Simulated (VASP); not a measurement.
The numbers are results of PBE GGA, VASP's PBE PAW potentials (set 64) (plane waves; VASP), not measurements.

The input files of a VASP run:

POSCAR:
```
CuZn
1.0
  5.9000000000   0.0000000000   0.0000000000
  0.0000000000   5.9000000000   0.0000000000
  0.0000000000   0.0000000000   5.9000000000
Zn Cu
8 8
Direct
  0.2500000000   0.2500000000   0.2500000000
  0.2500000000   0.2500000000   0.7500000000
  0.2500000000   0.7500000000   0.2500000000
  0.2500000000   0.7500000000   0.7500000000
  0.7500000000   0.2500000000   0.2500000000
  0.7500000000   0.2500000000   0.7500000000
  0.7500000000   0.7500000000   0.2500000000
  0.7500000000   0.7500000000   0.7500000000
  0.0000000000   0.0000000000   0.0000000000
  0.0000000000   0.0000000000   0.5000000000
  0.0000000000   0.5000000000   0.0000000000
  0.0000000000   0.5000000000   0.5000000000
  0.5000000000   0.0000000000   0.0000000000
  0.5000000000   0.0000000000   0.5000000000
  0.5000000000   0.5000000000   0.0000000000
  0.5000000000   0.5000000000   0.5000000000
```

### KPOINTS
```
Automatic mesh
0
Gamma
1 1 1
0 0 0
```

### INCAR
```
ALGO = Fast
EDIFF = 1E-5
ENCUT = 300
GGA = PE
IBRION = 0
ISIF = 2
ISMEAR = -1
ISYM = 0
LCHARG = .FALSE.
LREAL = Auto
LWAVE = .FALSE.
MDALGO = 2
NELM = 100
NELMIN = 4
NSW = 50
POTIM = 2
PREC = Normal
RANDOM_SEED = 532857 0 0
SIGMA = 0.1034
SMASS = 0
SYSTEM = CuZn
TEBEG = 1200
TEEND = 1200
```

POTCAR, in this order: Zn Cu (PBE.64 set). Program: vasp_gam.

Output

**OSZICAR**
```
...
RMM:   5    -0.349807211833E+02   -0.12542E-05   -0.23437E-05   140   0.218E-02
     37 T=  2015. E= -.36804416E+02 F= -.34980721E+02 E0= -.34802965E+02  EK= 0.39078E+01 SP= -.57E+01 SK= 0.78E-02
       N       E                     dE             d eps       ncg     rms          rms(c)
DAV:   1    -0.346892162883E+02    0.29150E+00   -0.12160E-02   440   0.271E+00    0.356E-02
RMM:   2    -0.346895480055E+02   -0.33172E-03   -0.30491E-03   221   0.303E-01    0.503E-02
RMM:   3    -0.346895949810E+02   -0.46976E-04   -0.80318E-04   263   0.152E-01    0.148E-02
RMM:   4    -0.346896111980E+02   -0.16217E-04   -0.18486E-04   187   0.534E-02    0.139E-02
RMM:   5    -0.346896128475E+02   -0.16495E-05   -0.34639E-05   156   0.275E-02
     38 T=  1876. E= -.36802283E+02 F= -.34689613E+02 E0= -.34514231E+02  EK= 0.36381E+01 SP= -.58E+01 SK= 0.35E-03
       N       E                     dE             d eps       ncg     rms          rms(c)
DAV:   1    -0.343937235655E+02    0.29589E+00   -0.11995E-02   440   0.263E+00    0.398E-02
RMM:   2    -0.343940722290E+02   -0.34866E-03   -0.33300E-03   221   0.328E-01    0.546E-02
RMM:   3    -0.343941191260E+02   -0.46897E-04   -0.87224E-04   264   0.158E-01    0.172E-02
RMM:   4    -0.343941340484E+02   -0.14922E-04   -0.18197E-04   180   0.551E-02    0.160E-02
RMM:   5    -0.343941359868E+02   -0.19384E-05   -0.45502E-05   164   0.324E-02
     39 T=  1709. E= -.36799851E+02 F= -.34394136E+02 E0= -.34220526E+02  EK= 0.33140E+01 SP= -.57E+01 SK= 0.11E-01
       N       E                     dE             d eps       ncg     rms          rms(c)
DAV:   1    -0.341059929642E+02    0.28814E+00   -0.11410E-02   440   0.253E+00    0.460E-02
RMM:   2    -0.341063371276E+02   -0.34416E-03   -0.34655E-03   220   0.347E-01    0.611E-02
RMM:   3    -0.341063708043E+02   -0.33677E-04   -0.88240E-04   263   0.164E-01    0.178E-02
RMM:   4    -0.341063862533E+02   -0.15449E-04   -0.19600E-04   182   0.582E-02    0.159E-02
RMM:   5    -0.341063879727E+02   -0.17193E-05   -0.47031E-05   165   0.359E-02
     40 T=  1530. E= -.36797673E+02 F= -.34106388E+02 E0= -.33933973E+02  EK= 0.29672E+01 SP= -.57E+01 SK= 0.27E-01
       N       E                     dE             d eps       ncg     rms          rms(c)
DAV:   1    -0.338382584148E+02    0.26813E+00   -0.10481E-02   440   0.244E+00    0.490E-02
RMM:   2    -0.338385939459E+02   -0.33553E-03   -0.34853E-03   220   0.354E-01    0.636E-02
RMM:   3    -0.338386197296E+02   -0.25784E-04   -0.86123E-04   262   0.164E-01    0.178E-02
RMM:   4    -0.338386350849E+02   -0.15355E-04   -0.19921E-04   183   0.595E-02    0.155E-02
RMM:   5    -0.338386369234E+02   -0.18385E-05   -0.47391E-05   167   0.367E-02
     41 T=  1355. E= -.36795881E+02 F= -.33838637E+02 E0= -.33666884E+02  EK= 0.26275E+01 SP= -.56E+01 SK= 0.39E-01
       N       E                     dE             d eps       ncg     rms          rms(c)
DAV:   1    -0.336024251280E+02    0.23621E+00   -0.91153E-03   440   0.234E+00    0.450E-02
RMM:   2    -0.336027220787E+02   -0.29695E-03   -0.30987E-03   220   0.336E-01    0.590E-02
RMM:   3    -0.336027466796E+02   -0.24601E-04   -0.76011E-04   261   0.154E-01    0.169E-02
RMM:   4    -0.336027602954E+02   -0.13616E-04   -0.17727E-04   181   0.571E-02    0.152E-02
RMM:   5    -0.336027618724E+02   -0.15770E-05   -0.43799E-05   167   0.365E-02
     42 T=  1196. E= -.36794556E+02 F= -.33602762E+02 E0= -.33431205E+02  EK= 0.23197E+01 SP= -.56E+01 SK= 0.44E-01
       N       E                     dE             d eps       ncg     rms          rms(c)
DAV:   1    -0.334087875385E+02    0.19397E+00   -0.78100E-03   440   0.225E+00    0.411E-02
RMM:   2    -0.334090462163E+02   -0.25868E-03   -0.27276E-03   220   0.316E-01    0.564E-02
RMM:   3    -0.334090675832E+02   -0.21367E-04   -0.68116E-04   259   0.144E-01    0.152E-02
RMM:   4    -0.334090803457E+02   -0.12763E-04   -0.15985E-04   179   0.537E-02    0.144E-02
RMM:   5    -0.334090820916E+02   -0.17459E-05   -0.40799E-05   163   0.345E-02
     43 T=  1063. E= -.36793715E+02 F= -.33409082E+02 E0= -.33237331E+02  EK= 0.20620E+01 SP= -.55E+01 SK= 0.39E-01
       N       E                     dE             d eps       ncg     rms          rms(c)
DAV:   1    -0.332650353456E+02    0.14405E+00   -0.64867E-03   440   0.218E+00    0.352E-02
RMM:   2    -0.332652484402E+02   -0.21309E-03   -0.22571E-03   220   0.285E-01    0.514E-02
RMM:   3    -0.332652682456E+02   -0.19805E-04   -0.57970E-04   257   0.132E-01    0.130E-02
RMM:   4    -0.332652796226E+02   -0.11377E-04   -0.13596E-04   176   0.495E-02    0.131E-02
RMM:   5    -0.332652811320E+02   -0.15095E-05   -0.32897E-05   153   0.310E-02
     44 T=   962. E= -.36793226E+02 F= -.33265281E+02 E0= -.33093018E+02  EK= 0.18659E+01 SP= -.54E+01 SK= 0.29E-01
       N       E                     dE             d eps       ncg     rms          rms(c)
DAV:   1    -0.331754706281E+02    0.89809E-01   -0.53604E-03   424   0.214E+00    0.304E-02
RMM:   2    -0.331756623994E+02   -0.19177E-03   -0.20119E-03   220   0.264E-01    0.481E-02
RMM:   3    -0.331756898624E+02   -0.27463E-04   -0.59976E-04   258   0.126E-01    0.113E-02
RMM:   4    -0.331756998566E+02   -0.99942E-05   -0.11688E-04   178   0.450E-02    0.119E-02
RMM:   5    -0.331757009814E+02   -0.11248E-05   -0.23678E-05   141   0.257E-02
     45 T=   896. E= -.36792999E+02 F= -.33175701E+02 E0= -.33002670E+02  EK= 0.17368E+01 SP= -.54E+01 SK= 0.18E-01
       N       E                     dE             d eps       ncg     rms          rms(c)
DAV:   1    -0.331407481114E+02    0.34952E-01   -0.47241E-03   424   0.212E+00    0.267E-02
RMM:   2    -0.331409109025E+02   -0.16279E-03   -0.16985E-03   220   0.239E-01    0.428E-02
RMM:   3    -0.331409363726E+02   -0.25470E-04   -0.50558E-04   258   0.116E-01    0.104E-02
RMM:   4    -0.331409448862E+02   -0.85136E-05   -0.97735E-05   176   0.412E-02
     46 T=   864. E= -.36792841E+02 F= -.33140945E+02 E0= -.32966940E+02  EK= 0.16749E+01 SP= -.53E+01 SK= 0.76E-02
       N       E                     dE             d eps       ncg     rms          rms(c)
DAV:   1    -0.331581555582E+02   -0.17219E-01   -0.45868E-03   406   0.213E+00    0.241E-02
RMM:   2    -0.331583109876E+02   -0.15543E-03   -0.15859E-03   225   0.212E-01    0.304E-02
RMM:   3    -0.331583490938E+02   -0.38106E-04   -0.49447E-04   251   0.109E-01    0.122E-02
RMM:   4    -0.331583559148E+02   -0.68210E-05   -0.81884E-05   170   0.388E-02
     47 T=   865. E= -.36792633E+02 F= -.33158356E+02 E0= -.32983212E+02  EK= 0.16772E+01 SP= -.53E+01 SK= 0.16E-02
       N       E                     dE             d eps       ncg     rms          rms(c)
DAV:   1    -0.332229907532E+02   -0.64642E-01   -0.45377E-03   390   0.214E+00    0.358E-02
RMM:   2    -0.332231647773E+02   -0.17402E-03   -0.18269E-03   220   0.244E-01    0.506E-02
RMM:   3    -0.332231809605E+02   -0.16183E-04   -0.54096E-04   259   0.126E-01    0.110E-02
RMM:   4    -0.332231936080E+02   -0.12648E-04   -0.14167E-04   184   0.448E-02    0.111E-02
RMM:   5    -0.332231946678E+02   -0.10597E-05   -0.20116E-05   133   0.230E-02
     48 T=   896. E= -.36792532E+02 F= -.33223195E+02 E0= -.33046782E+02  EK= 0.17379E+01 SP= -.53E+01 SK= 0.36E-04
       N       E                     dE             d eps       ncg     rms          rms(c)
DAV:   1    -0.333290695736E+02   -0.10588E+00   -0.51313E-03   376   0.219E+00    0.332E-02
RMM:   2    -0.333292407775E+02   -0.17120E-03   -0.18318E-03   220   0.244E-01    0.386E-02
RMM:   3    -0.333292706788E+02   -0.29901E-04   -0.51113E-04   261   0.116E-01    0.994E-03
RMM:   4    -0.333292790264E+02   -0.83476E-05   -0.10268E-04   184   0.400E-02    0.901E-03
RMM:   5    -0.333292794421E+02   -0.41568E-06   -0.10866E-05   124   0.176E-02
     49 T=   954. E= -.36792543E+02 F= -.33329279E+02 E0= -.33151503E+02  EK= 0.18507E+01 SP= -.53E+01 SK= 0.20E-02
       N       E                     dE             d eps       ncg     rms          rms(c)
DAV:   1    -0.334692757972E+02   -0.14000E+00   -0.61210E-03   424   0.223E+00    0.285E-02
RMM:   2    -0.334694323084E+02   -0.15651E-03   -0.16190E-03   220   0.215E-01    0.291E-02
RMM:   3    -0.334694631365E+02   -0.30828E-04   -0.42194E-04   261   0.108E-01    0.120E-02
RMM:   4    -0.334694696627E+02   -0.65262E-05   -0.85552E-05   178   0.389E-02
     50 T=  1035. E= -.36792453E+02 F= -.33469470E+02 E0= -.33290279E+02  EK= 0.20076E+01 SP= -.53E+01 SK= 0.55E-02
```

OUTCAR:
```
------------------------ aborting loop because EDIFF is reached ----------------------------------------
  FORCE on cell =-STRESS in cart. coord.  units (eV):
  Direction    XX          YY          ZZ          XY          YZ          ZX
  --------------------------------------------------------------------------------------
  Total       12.2535550     18.2433819      7.8219418     -3.4740422      1.7577118     -2.3066706
  in kB       95.5909221    142.3180216     61.0195679    -27.1012700     13.7120442    -17.9945141
  external PRESSURE =      99.6428372 kB  Pullay stress =       0.0000000 kB
  kinetic pressure (ideal gas correction) =     10.02 kB
  total pressure  =    109.67 kB
  Total+kin.   105.959     152.584      70.458     -29.012      15.972     -13.982
  volume of cell :      205.38
      direct lattice vectors                 reciprocal lattice vectors
     5.900000000  0.000000000  0.000000000     0.169491525  0.000000000  0.000000000
     0.000000000  5.900000000  0.000000000     0.000000000  0.169491525  0.000000000
     0.000000000  0.000000000  5.900000000     0.000000000  0.000000000  0.169491525
 POSITION                                       TOTAL-FORCE (eV/Angst)
 -----------------------------------------------------------------------------------
      1.49123      1.75032      1.44794         0.573875      0.354041     -0.472362
      1.60015      1.73485      4.48082        -0.347654     -2.932002     -0.819897
      1.22953      4.39145      1.51437         1.101529     -1.049845     -1.176526
      1.47243      3.86322      4.74528        -0.623564      2.982986      0.511697
      4.42111      1.23032      1.41164        -0.019019      1.878964      2.201039
      4.19635      1.42948      4.31705         0.728722     -0.408428     -0.515880
      4.43980      4.99747      1.22808         0.219511     -3.644012      0.437715
      4.52440      4.30696      4.44715         0.084825      0.626075      0.425663
      0.00883      0.05950      5.71645         1.393232      0.328909     -0.615448
      0.41354      0.20777      2.63799        -1.836470      0.095787      2.542196
      5.54912      2.73000      0.06740         2.679795      0.895517     -0.339112
      5.88752      2.90867      2.99708        -0.522034     -0.480459     -0.203311
      2.59926      0.10720      0.06311         0.706118     -0.516485     -0.530640
      2.66805      5.32860      3.49010        -0.335813      3.230087     -1.047935
      3.34007      2.76737      0.24503        -3.250915      1.573901     -1.429619
      3.36513      3.48380      2.49074        -0.580503     -2.936704      1.034679
 -----------------------------------------------------------------------------------
    total drift:                               -0.028366     -0.001669      0.002260
  FREE ENERGIE OF THE ION-ELECTRON SYSTEM (eV)
  ---------------------------------------------------
  free  energy   TOTEN  =       -33.4694696627 eV

  energy  without entropy=      -33.1110884317  energy(sigma->0) =      -33.29027905
  ENERGY OF THE ELECTRON-ION-THERMOSTAT SYSTEM (eV)
  ---------------------------------------------------
% ion-electron   TOTEN  =       -33.469470  see above
  kinetic energy EKIN   =         2.007646
  kin. lattice  EKIN_LAT=         0.000000  (temperature 1035.45 K)
  nose potential ES     =        -5.336111
  nose kinetic   EPS    =         0.005482
  ---------------------------------------------------
  total energy   ETOTAL =       -36.792453 eV
```
(Selected blocks of OUTCAR.)

**CONTCAR**
```
CuZn
   1.00000000000000
     5.9000000000000004    0.0000000000000000    0.0000000000000000
     0.0000000000000000    5.9000000000000004    0.0000000000000000
     0.0000000000000000    0.0000000000000000    5.9000000000000004
  Zn              Cu
     8     8
Direct
     0.2527511619430122    0.2966649535926872    0.2454128015158862
     0.2712123581328742    0.2940430674507859    0.7594602686202528
     0.2083953283433466    0.7443138305118058    0.2566721669158024
     0.2495645382039488    0.6547822940335006    0.8042845741914764
     0.7493415027941216    0.2085283731400359    0.2392614130618365
     0.7112460300826841    0.2422842263005174    0.7317028036510415
     0.7525079601596671    0.8470289475901186    0.2081494530158501
     0.7668473996054611    0.7299926870080620    0.7537544482043351
     0.0014970711946953    0.0100851202954940   -0.0311097593651470
     0.0700918706893874    0.0352154659946107    0.4471162842430895
    -0.0594718876316496    0.4627116258202535    0.0114243886899227
    -0.0021151865662279    0.4929954219594800    0.5079796653710719
     0.4405530687262671    0.0181702964261600    0.0106972458407701
     0.4522112814681850   -0.0968478735416239    0.5915418913009678
     0.5661134314391127    0.4690457898305667    0.0415300419203869
     0.5703606490287354    0.5904739369332622    0.4221600967679233
```

At this cut-off the stress carries a Pulay error, which pulls relaxed volumes low.

The cell is a supercell, built from CuZn (CsCl type). Its lattice is the typed one, not relaxed at this level. For a metal cell of 16 atoms the Γ point alone is far too coarse a mesh, so the energies, forces and pressures aren't converged. The 50 steps of 2 fs are also too few to reach equilibrium at 1200 K: the temperature still swings widely, and the last step's pressure is no thermal average.
